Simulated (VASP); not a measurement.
Method: LDA (Ceperley-Alder, Perdew-Zunger), VASP's LDA PAW potentials (set 64) (plane waves; VASP).

Input for VASP

### KPOINTS
```
Automatic mesh
0
Gamma
7 7 4
0 0 0
```

File POSCAR:
```
HfSeS
3.6184340
  0.9999999378   0.0000000000   0.0000000000
 -0.4999999689   0.8660254308   0.0000000000
  0.0000000000   0.0000000000   1.6085165941
Hf Se S
1 1 1
Cart
  0.0000000000   0.0000000000   1.5877812921
 -0.0000005000   0.5773505759   0.4245361312
  0.5000004689   0.2886748549   1.2046996796
```

INCAR:
```
SYSTEM = HfSeS
PREC = Accurate
ENCUT = 400
EDIFF = 1E-8
NELM = 100
ALGO = Normal
LREAL = .FALSE.
LASPH = .TRUE.
ISMEAR = 0
SIGMA = 0.01
LMAXMIX = 6
LWAVE = .FALSE.
LCHARG = .FALSE.
LEPSILON = .TRUE.
```

POTCAR, in this order: Hf_pv Se S (LDA.64 set). Program: vasp_std.

The run wrote:

**OUTCAR**
```
 ion  position               nearest neighbor table
   1  0.000  0.000  0.987-   3 2.51   3 2.51   3 2.51   2 2.64   2 2.64   2 2.64
   2  0.333  0.667  0.264-   1 2.64   1 2.64   1 2.64
   3  0.667  0.333  0.749-   1 2.51   1 2.51   1 2.51
  LATTYP: Found a hexagonal cell.
 ALAT       =     3.6184337750
 C/A-ratio  =     1.6085166941
 Subroutine PRICEL returns:
 Original cell was already a primitive cell.
 Subroutine GETGRP returns: Found  6 space group operations
The static configuration has the point symmetry C_3v.
The dynamic configuration has the point symmetry C_3v.
 Subroutine INISYM returns: Found  6 space group operations
 Subroutine IBZKPT returns following result:
 Found     28 irreducible k-points:

 Following reciprocal coordinates:
            Coordinates               Weight
  0.000000  0.000000  0.000000      1.000000
  0.142857 -0.000000  0.000000      6.000000
  0.285714 -0.000000  0.000000      6.000000
  0.428571  0.000000  0.000000      6.000000
  0.142857  0.142857  0.000000      6.000000
  0.285714  0.142857  0.000000     12.000000
  0.428571  0.142857  0.000000      6.000000
  0.285714  0.285714  0.000000      6.000000
  0.000000  0.000000  0.250000      2.000000
  0.142857 -0.000000  0.250000      6.000000
  0.000000  0.142857  0.250000      6.000000
  0.285714 -0.000000  0.250000      6.000000
  0.000000  0.285714  0.250000      6.000000
  0.428571  0.000000  0.250000      6.000000
  0.000000  0.428571  0.250000      6.000000
  0.142857  0.142857  0.250000     12.000000
  0.285714  0.142857  0.250000     12.000000
 -0.142857  0.428571  0.250000     12.000000
  0.428571  0.142857  0.250000     12.000000
  0.285714  0.285714  0.250000     12.000000
  0.000000  0.000000  0.500000      1.000000
  0.142857 -0.000000  0.500000      6.000000
  0.285714 -0.000000  0.500000      6.000000
  0.428571  0.000000  0.500000      6.000000
  0.142857  0.142857  0.500000      6.000000
  0.285714  0.142857  0.500000     12.000000
  0.428571  0.142857  0.500000      6.000000
  0.285714  0.285714  0.500000      6.000000
 Subroutine IBZKPT_HF returns following result:
   k-points           NKPTS =     28   k-points in BZ     NKDIM =     28   number of bands    NBANDS=     15
   number of dos      NEDOS =    301   number of ions     NIONS =      3
   total plane-waves  NPLWV =  23040
   dimension x,y,z NGX =    24 NGY =   24 NGZ =   40
   dimension x,y,z NGXF=    48 NGYF=   48 NGZF=   80
   ions per type =               1   1   1
   PREC   = accura    normal or accurate (medium, high low for compatibility)
   ISTART =      0    job   : 0-new  1-cont  2-samecut
   ICHARG =      2    charge: 1-file 2-atom 10-const
   ISPIN  =      1    spin polarized calculation?
   LNONCOLLINEAR =      F non collinear calculations
   LSORBIT =      F    spin-orbit coupling
   INIWAV =      1    electr: 0-lowe 1-rand  2-diag
   ENCUT  =  400.0 eV  29.40 Ry    5.42 a.u.   5.90  5.90  9.49*2*pi/ulx,y,z
   NELM   =    100;   NELMIN=  2; NELMDL= -5     # of ELM steps
   EDIFF  = 0.1E-07   stopping-criterion for ELM
   LREAL  =      F    real-space projection
   NLSPLINE    = F    spline interpolate recip. space projectors
   LMAXMIX     =    6 max onsite mixed and CHGCAR
   VOSKOWN=      0    Vosko Wilk Nusair interpolation
   EDIFFG = 0.1E-06   stopping-criterion for IOM
   NSW    =      0    number of steps for IOM
   NBLOCK =      1;   KBLOCK =      1    inner block; outer block
   IBRION =     -1    ionic relax: 0-MD 1-quasi-New 2-CG
   NFREE  =      0    steps in history (QN), initial steepest desc. (CG)
   ISIF   =      2    stress and relaxation
   ISYM   =      2    0-nonsym 1-usesym 2-fastsym
   TEIN   =    0.0    initial temperature
...
```

### OUTCAR
```


 HEAD OF MICROSCOPIC STATIC DIELECTRIC TENSOR (INDEPENDENT PARTICLE, excluding Hartree and local field effects)
 ------------------------------------------------------
          20.165762     0.000000    -0.000000
           0.000000    20.165766    -0.000000
           0.000000    -0.000000    10.733396
 ------------------------------------------------------

 MACROSCOPIC STATIC DIELECTRIC TENSOR (including local field effects in DFT)
 ------------------------------------------------------
          19.076307     0.000000     0.000000
          -0.000000    19.076311     0.000000
           0.000000     0.000000     7.762368
 ------------------------------------------------------

 PIEZOELECTRIC TENSOR (including local field effects)  for field in x, y, z        (e  Angst)
          XX          YY          ZZ          XY          YZ          ZX
  --------------------------------------------------------------------------------
  x     0.00000     0.00000     0.00000     0.15259     0.00000    -0.74079
  y     0.15259    -0.15259     0.00000     0.00000    -0.74079     0.00000
  z     0.37867     0.37867     0.19533     0.00000     0.00000     0.00000

 PIEZOELECTRIC TENSOR (including local field effects)  for field in x, y, z        (C/m^2)
          XX          YY          ZZ          XY          YZ          ZX
  --------------------------------------------------------------------------------
  x     0.00000     0.00000     0.00000     0.03704     0.00000    -0.17984
  y     0.03704    -0.03704     0.00000     0.00000    -0.17984     0.00000
  z     0.09193     0.09193     0.04742     0.00000     0.00000     0.00000

 BORN EFFECTIVE CHARGES (including local field effects) (in |e|, cummulative output)
 ---------------------------------------------------------------------------------
 ion    1
    1     8.33088     0.00000    -0.00000
    2     0.00000     8.33088     0.00000
    3     0.00000     0.00000     2.08022
 ion    2
    1    -4.15004     0.00000     0.00000
    2     0.00000    -4.15004     0.00000
    3     0.00000     0.00000    -0.88548
 ion    3
    1    -4.18084     0.00000     0.00000
    2     0.00000    -4.18084     0.00000
    3     0.00000     0.00000    -1.19474
```
(Selected blocks of OUTCAR.)

**OUTCAR**
```
 val. band max:        4.0364991029   @ k =   0.0000   0.0000   0.0000

 cond. band min:       4.4343650838   @ k =   0.4286   0.0000   0.5000


 Fermi energy:         4.0936448389

 k-point     1 :       0.0000    0.0000    0.0000
  band No.  band energies     occupation
      1     -26.9006      2.00000
      2     -26.7953      2.00000
      3     -26.7953      2.00000
      4      -9.7945      2.00000
      5      -7.9638      2.00000
      6      -1.5572      2.00000
      7       0.8996      2.00000
      8       0.8996      2.00000
      9       3.9684      2.00000
     10       4.0365      2.00000
     11       4.0365      2.00000
     12       5.4397      0.00000
     13       5.4397      0.00000
     14       5.8888      0.00000
     15       8.7098      0.00000

 k-point     2 :       0.1429   -0.0000    0.0000
  band No.  band energies     occupation
      1     -26.8924      2.00000
      2     -26.8356      2.00000
      3     -26.8043      2.00000
      4      -9.5527      2.00000
      5      -7.9891      2.00000
      6      -1.2431      2.00000
      7       0.6059      2.00000
      8       1.0047      2.00000
      9       2.5017      2.00000
     10       3.4168      2.00000
     11       3.8223      2.00000
     12       5.3431      0.00000
     13       6.1063      0.00000
     14       6.2953      0.00000
     15       8.5049      0.00000

 k-point     3 :       0.2857   -0.0000    0.0000
  band No.  band energies     occupation
      1     -26.9252      2.00000
      2     -26.8734      2.00000
      3     -26.8244      2.00000
      4      -8.9506      2.00000
      5      -8.0428      2.00000
      6      -0.5357      2.00000
      7       0.1042      2.00000
      8       0.7811      2.00000
      9       1.1547      2.00000
     10       2.7825      2.00000
     11       2.8827      2.00000
     12       4.8867      0.00000
     13       6.8432      0.00000
     14       7.0046      0.00000
     15       9.4381      0.00000
...
```

The dielectric response may not be converged in the k-mesh; for small gaps it tends to come out too large. Unless said otherwise, spin-orbit coupling is left out, though it shifts the bands of the heavy elements here.

The structure comes from a computed database's HfSeS entry (P3m1); how it stands against other phases isn't given here. It was relaxed first, which changed the volume by -12 %.
